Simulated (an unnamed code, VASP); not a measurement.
# SbMo8 (Mo(110)-c(2x2)-Sb, longbridge site): VASP beside the unnamed code, part 2 of 2

Aim: how closely do two programs agree when they are given the same cell, functional and k mesh? Of the first pair: The structure shown is the start of the unnamed-code relaxation below; VASP solves that cell, so the two are compared at the walk's first step.

VASP 6.6.1 and the unnamed code.

So far: Starting point; the unnamed code: relaxation, PBE; VASP: single point, PBE, start cell, pair 1.

### Step 4. Comparison

Known differences besides the potentials themselves: the data sets hold 127 valence electrons in the unnamed code (on its default PAW (the set named soft_2) files) and 117 in VASP; the cutoff is 420 eV in the unnamed code and 400 eV in VASP. Total energies have different zeros and are not compared.

Forces (eV/Å; atoms numbered as in POSCAR):

| atom | unnamed code x, y, z | VASP x, y, z |
| --- | --- | --- |
| Mo1 | 0.000, 0.000, 0.411 | 0.000, 0.000, 0.387 |
| Mo2 | 0.000, 0.000, 0.590 | 0.000, 0.000, 0.567 |
| Mo3 | 0.000, 0.000, -0.469 | 0.000, 0.000, -0.472 |
| Mo4 | 0.000, 0.000, -0.672 | 0.000, 0.000, -0.676 |
| Mo5 | 0.000, 0.000, -0.015 | 0.000, 0.000, -0.013 |
| Mo6 | 0.000, 0.000, 0.553 | 0.000, 0.000, 0.556 |
| Mo7 | 0.000, 0.000, 0.651 | 0.000, 0.000, 0.669 |
| Mo8 | 0.000, 0.000, 0.657 | 0.000, 0.000, 0.680 |
| Sb9 | 0.000, 0.000, -1.707 | 0.000, 0.000, -1.697 |

The forces differ by 8.8 meV/Å r.m.s., which is 2.0 % of the r.m.s. force of 0.441 eV/Å (both taken over all components). Where the cell holds vacuum, a pressure given here is an average over it and none of the material.

### Step 5. The unnamed code: relaxation, PBE

This run makes the geometry at which the two programs are then compared.

The structure compared here is the end of the unnamed-code relaxation.

This is the run of step 2 again, met here at its other cell.

### Step 6. VASP: single point, PBE, relaxed atoms in a fixed cell, pair 2

The same cell, functional, mesh and smearing now go to VASP, with its own data sets.

File INCAR:

```
SYSTEM = SbMo8
PREC = Accurate
ENCUT = 400
EDIFF = 1E-06
NELM = 120
ISMEAR = -1
SIGMA = 0.1
LREAL = .FALSE.
ALGO = Normal
GGA = PE
NBANDS = 72
LASPH = .TRUE.
LORBIT = 11
LWAVE = .FALSE.
LCHARG = .FALSE.
ISIF = 2
LDIPOL = .TRUE.
IDIPOL = 3
DIPOL = 0.5 0.5 0.474
LVHAR = .TRUE.
GGA_COMPAT = .FALSE.
NELMDL = -8
KPAR = 2
```

File POSCAR:

```
SbMo8
1.0
    4.4547727215      0.0000000000      0.0000000000
    0.0000000000      3.1500000000      0.0000000000
    0.0000000000      0.0000000000     26.2213855392
Mo Sb
8 1
Direct
    0.0000000000      0.0000000000      0.3241628856
    0.5000000000      0.5000000000      0.3241628856
    0.0000000000      0.5000000000      0.4091082962
    0.5000000000      0.0000000000      0.4091082962
    0.0000000000      0.0000000000      0.4936090602
    0.5000000000      0.5000000000      0.4953563208
    0.0000000000      0.5000000000      0.5767211046
    0.5000000000      0.0000000000      0.5811731619
    0.0000000000      0.0000000000      0.6640223354
```

File KPOINTS:

```
Automatic mesh
0
Gamma
6 9 1
0 0 0
```

The projector-augmented-wave data sets are Mo_sv and Sb (PBE family, release 64).

On the command line:

```console
$ mpirun -np 2 vasp_std
```

Numbers of over 12 decimals in the logs are rounded to 6 here.

Output:

```text
[... set-up lines as in an earlier step ...]
 entering main loop
       N       E                     dE             d eps       ncg     rms          rms(c)
DAV:   1     0.103518691050E+04    0.10352E+04   -0.66690E+04  3992   0.121E+03
DAV:   2    -0.509260366806E+02   -0.10861E+04   -0.10548E+04  3288   0.398E+02
DAV:   3    -0.929983903803E+02   -0.42072E+02   -0.40497E+02  3752   0.657E+01
DAV:   4    -0.946614711104E+02   -0.16631E+01   -0.16243E+01  3928   0.108E+01
[...]
DAV:  38    -0.884771858547E+02   -0.27684E-05   -0.15406E-07  1928   0.914E-04    0.635E-04
DAV:  39    -0.884771869703E+02   -0.11156E-05   -0.99920E-08  1936   0.739E-04    0.421E-04
DAV:  40    -0.884771872201E+02   -0.24977E-06   -0.33587E-08  1848   0.417E-04
   1 F= -.88477187E+02 E0= -.88363477E+02  d E =-.227421E+00
```

Parts of OUTCAR (step 6):

```text
  Total       -5.9364593     -3.0247280     -2.6833876      0.0000000      0.0000000      0.0000000
  in kB      -25.8491539    -13.1705881    -11.6842879      0.0000000      0.0000000      0.0000000
  external PRESSURE =     -16.9013433 kB  Pullay stress =       0.0000000 kB

 POSITION                                       TOTAL-FORCE (eV/Angst)
 -----------------------------------------------------------------------------------
      0.00000      0.00000      8.50000         0.000000      0.000000      0.388376
      2.22739      1.57500      8.50000         0.000000      0.000000      0.570177
      0.00000      1.57500     10.72739         0.000000      0.000000     -0.453559
      2.22739      0.00000     10.72739         0.000000      0.000000     -0.555351
      0.00000      0.00000     12.94311         0.000000      0.000000     -0.005118
      2.22739      1.57500     12.98893         0.000000      0.000000      0.001735
      0.00000      1.57500     15.12243         0.000000      0.000000     -0.000028
      2.22739      0.00000     15.23917         0.000000      0.000000      0.032813
      0.00000      0.00000     17.41159         0.000000      0.000000      0.020955
 -----------------------------------------------------------------------------------
    total drift:                                0.000000      0.000000      0.000234

  FREE ENERGIE OF THE ION-ELECTRON SYSTEM (eV)
  ---------------------------------------------------
  free  energy   TOTEN  =       -88.4771872201 eV

  energy  without entropy=      -88.2497666091  energy(sigma->0) =      -88.36347691

[... 2 parts as in an earlier step ...]

[... 1 further part left out ...]
[key lines of the parts left out:]
E-fermi :   2.1353
```

### Step 7. Comparison

What differs besides the data sets and the points named for the pairs above, as far as they apply: the data sets hold 127 valence electrons in the unnamed code (on its default PAW (the set named soft_2) files) and 117 in VASP. Total energies have different zeros and are not compared.

Compared:

| quantity | unnamed code | VASP | difference |
| --- | --- | --- | --- |
| work function, lower of the two faces (eV) | 4.68 | 4.68 | 0.00 |
| work function, higher of the two faces (eV) | 4.70 | 4.71 | -0.01 |

Forces (eV/Å; atoms numbered as in POSCAR):

| atom | unnamed code x, y, z | VASP x, y, z |
| --- | --- | --- |
| Mo1 | 0.000, 0.000, 0.412 | 0.000, 0.000, 0.388 |
| Mo2 | 0.000, 0.000, 0.594 | 0.000, 0.000, 0.570 |
| Mo3 | 0.000, 0.000, -0.450 | 0.000, 0.000, -0.454 |
| Mo4 | 0.000, 0.000, -0.554 | 0.000, 0.000, -0.555 |
| Mo5 | 0.000, 0.000, -0.005 | 0.000, 0.000, -0.005 |
| Mo6 | 0.000, 0.000, 0.000 | 0.000, 0.000, 0.002 |
| Mo7 | 0.000, 0.000, -0.010 | 0.000, 0.000, 0.000 |
| Mo8 | 0.000, 0.000, 0.012 | 0.000, 0.000, 0.033 |
| Sb9 | 0.000, 0.000, 0.001 | 0.000, 0.000, 0.021 |

The forces differ by 8.9 meV/Å r.m.s., which is 4.7 % of the r.m.s. force of 0.192 eV/Å (both taken over all components). Where the cell holds vacuum, a pressure given here is an average over it and none of the material.

### Step 8. VASP: single point, PBE, pair 3

A single point takes one fixed geometry, so differences don't come from the geometry; what else differs is listed under the comparison.

Edit INCAR of step 6 so:

```diff
@@ -6,3 +6,3 @@
 ISMEAR = -1
-SIGMA = 0.1
+SIGMA = 0.05
 LREAL = .FALSE.
```

POSCAR is that of step 6.

File KPOINTS:

```
Automatic mesh
0
Gamma
14 20 1
0 0 0
```

On the command line:

```console
$ mpirun -np 2 vasp_std
```

Output:

```text
[... set-up lines as in an earlier step ...]
 entering main loop
       N       E                     dE             d eps       ncg     rms          rms(c)
DAV:   1     0.103048377942E+04    0.10305E+04   -0.66910E+04 17640   0.121E+03
DAV:   2    -0.509952217542E+02   -0.10815E+04   -0.10506E+04 14560   0.398E+02
DAV:   3    -0.928214391557E+02   -0.41826E+02   -0.40132E+02 16368   0.652E+01
DAV:   4    -0.945801452815E+02   -0.17587E+01   -0.17142E+01 17288   0.108E+01
[...]
DAV:  38    -0.884127140627E+02   -0.28156E-05   -0.17443E-07  8552   0.108E-03    0.669E-04
DAV:  39    -0.884127150821E+02   -0.10194E-05   -0.85857E-08  8216   0.738E-04    0.433E-04
DAV:  40    -0.884127153751E+02   -0.29300E-06   -0.38959E-08  8064   0.425E-04
   1 F= -.88412715E+02 E0= -.88387631E+02  d E =-.501685E-01
```

Parts of OUTCAR (step 8):

```text
  Total       -5.9978422     -3.2322460     -2.7590506      0.0000000      0.0000000      0.0000000
  in kB      -26.1164338    -14.0741849    -12.0137478      0.0000000      0.0000000      0.0000000
  external PRESSURE =     -17.4014555 kB  Pullay stress =       0.0000000 kB

 POSITION                                       TOTAL-FORCE (eV/Angst)
 -----------------------------------------------------------------------------------
      0.00000      0.00000      8.50000         0.000000      0.000000      0.367635
      2.22739      1.57500      8.50000         0.000000      0.000000      0.623512
      0.00000      1.57500     10.72739         0.000000      0.000000     -0.435006
      2.22739      0.00000     10.72739         0.000000      0.000000     -0.582422
      0.00000      0.00000     12.94311         0.000000      0.000000     -0.015060
      2.22739      1.57500     12.98893         0.000000      0.000000     -0.003831
      0.00000      1.57500     15.12243         0.000000      0.000000      0.016729
      2.22739      0.00000     15.23917         0.000000      0.000000     -0.024985
      0.00000      0.00000     17.41159         0.000000      0.000000      0.053427
 -----------------------------------------------------------------------------------
    total drift:                                0.000000      0.000000      0.000203

  FREE ENERGIE OF THE ION-ELECTRON SYSTEM (eV)
  ---------------------------------------------------
  free  energy   TOTEN  =       -88.4127153751 eV

  energy  without entropy=      -88.3625468917  energy(sigma->0) =      -88.38763113

[... 1 part as in an earlier step ...]

[... 2 further parts left out ...]
[key lines of the parts left out:]
E-fermi :   2.1613
```

### Step 9. The unnamed code: single point, PBE, pair 3

The same cell, functional, mesh and smearing now go to the unnamed code, which takes its cutoff from its data sets.

The cell is taken from a series of runs on this material, whose earlier steps may have relaxed, scaled, displaced or heated it; both programs get it as it stands.

File input.yaml:

```yaml
crystal:
  lattice:
    - [4.4547727215, 0.0, 0.0]
    - [0.0, 3.15, 0.0]
    - [0.0, 0.0, 26.2213855392]
  atoms:
    - { symbol: Mo, position: [0.0, 0.0, 0.3241628856] }
    - { symbol: Mo, position: [0.5, 0.5, 0.3241628856] }
    - { symbol: Mo, position: [0.0, 0.5, 0.4091082962] }
    - { symbol: Mo, position: [0.5, 0.0, 0.4091082962] }
    - { symbol: Mo, position: [0.0, 0.0, 0.4936090602] }
    - { symbol: Mo, position: [0.5, 0.5, 0.4953563208] }
    - { symbol: Mo, position: [0.0, 0.5, 0.5767211046] }
    - { symbol: Mo, position: [0.5, 0.0, 0.5811731619] }
    - { symbol: Sb, position: [0.0, 0.0, 0.6640223354] }
kpoints:
  mp_grid: { grid: [14, 20, 1] }
hamiltonian:
  xc: pbe
scf:
  occupations: { method: fermi_dirac, width: 0.05 }
  convergence: { dr2_threshold: 1.0e-09 }
  n_extra_bands: 20
efield:
  axis: 3
  dipole_correction: true
  ramp_position: 0.97
  ramp_width: 0.06
output:
  band_densities:
    - { e_range: [-0.2, 0] }
    - { e_range: [-0.7, 0] }
    - { e_range: [-1.5, 0] }
    - { e_range: [0, 0.2] }
    - { e_range: [0, 0.7] }
    - { e_range: [0, 1.5] }
    - { e_range: [-2.0, -1.8] }
    - { e_range: [-1.8, -1.6] }
    - { e_range: [-1.6, -1.4] }
    - { e_range: [-1.4, -1.2] }
    - { e_range: [-1.2, -1.0] }
    - { e_range: [-1.0, -0.8] }
    - { e_range: [-0.8, -0.6] }
    - { e_range: [-0.6, -0.4] }
    - { e_range: [-0.4, -0.2] }
    - { e_range: [0.2, 0.4] }
    - { e_range: [0.4, 0.6] }
    - { e_range: [0.6, 0.8] }
    - { e_range: [0.8, 1.0] }
    - { e_range: [1.0, 1.2] }
    - { e_range: [1.2, 1.4] }
    - { e_range: [1.4, 1.6] }
    - { e_range: [1.6, 1.8] }
    - { e_range: [1.8, 2.0] }
  band_residual_tolerance: 0.0001
  dos: { projected: true, e_range: [-5, 4] }
  write_potential: true
  write_density: true
  volumetric_format: npy
```

On the command line:

```console
$ dft run input.yaml --threads 4 --pin off --max-ram 6144MiB --backend cpu --events-out ev --progress --plain --runs-dir out
```

Output:

```text
[...]
Crystal: 9 atoms, lattice volume = 367.952 Å³
Basis set: ecut = 420 eV, 7203 PW (Γ)
Bands: 84, of which v1, the nominal top of the filled ones, is band 64 counted from 1 (63 counted from 0)
Symmetry: 4 space group operations
[...]
k-points: 88 of 280
[...]
e_range: [1.2, 1.4]                           2.228571             3.2e-5           0
  e_range: [1.4, 1.6]                           2.300000             3.6e-5           0
  e_range: [1.6, 1.8]                           3.228571             4.4e-5           0
  e_range: [1.8, 2]                             2.592857             4.1e-5           0
[key lines of the parts left out:]
SCF converged after 12 iterations
Free energy (F): -46129.426006 eV
Fermi energy:    5.284549 eV
Dipole field:    D = -0.002486 V/Å  (p = -0.005055 e·Å, saw-weighted, corrected)
Work function:   Φ+ = 4.6980 eV   Φ− = 4.6328 eV
```

It took 1.9 min on 4 threads of Intel Xeon Platinum 8375C at 2.90GHz (Ice Lake), shared host; peak memory 2.9 GiB.

### Step 10. Side by side

What differs besides the data sets and the points named for the pairs above, as far as they apply: the data sets hold 127 valence electrons in the unnamed code (on its default PAW (the set named soft_2) files) and 117 in VASP. Total energies have different zeros and are not compared.

Compared:

| quantity | unnamed code | VASP | difference |
| --- | --- | --- | --- |
| work function, lower of the two faces (eV) | 4.63 | 4.63 | 0.00 |
| work function, higher of the two faces (eV) | 4.70 | 4.71 | -0.01 |

Where the cell holds vacuum, a pressure given here is an average over it and none of the material.

### Step 11. Results

```
r.m.s. force difference (single point, PBE, start cell, pair 1)                    : 2.0 % of the r.m.s. force
r.m.s. force difference (single point, PBE, relaxed atoms in a fixed cell, pair 2) : 8.9 meV/Å
difference in work function, higher of the two faces (single point, PBE, pair 3)   : -0.0087 eV
```

The r.m.s. force difference is 8.9 meV/Å (single point, PBE, relaxed atoms in a fixed cell, pair 2), within the 12 meV/Å picked in this series as the mark of a large difference. The data sets hold unlike numbers of valence electrons (127 in the unnamed code and 117 in VASP), so part of the differences may come from the potentials. Pairs 2 and 3 hold one cell, so they aren't independent. Such differences can come from data sets, numerical settings and the points named under the comparisons, not from the functional's error against experiment.

[Lines on the potential files, build, host, timing and source positions are cut from VASP's logs without a mark.]

[Logs are printed without paths, hosts, clocks, repeated set-up lines and the standing remarks that a program may print on its own settings, such as how far it seeks lower states.]

[Hosts, paths, dates, database ids (printed as entryN), source tags and the programs' standing remarks are cut or masked in the printed files.]

[VASP runs that did not converge can be left out without a line of their own.]
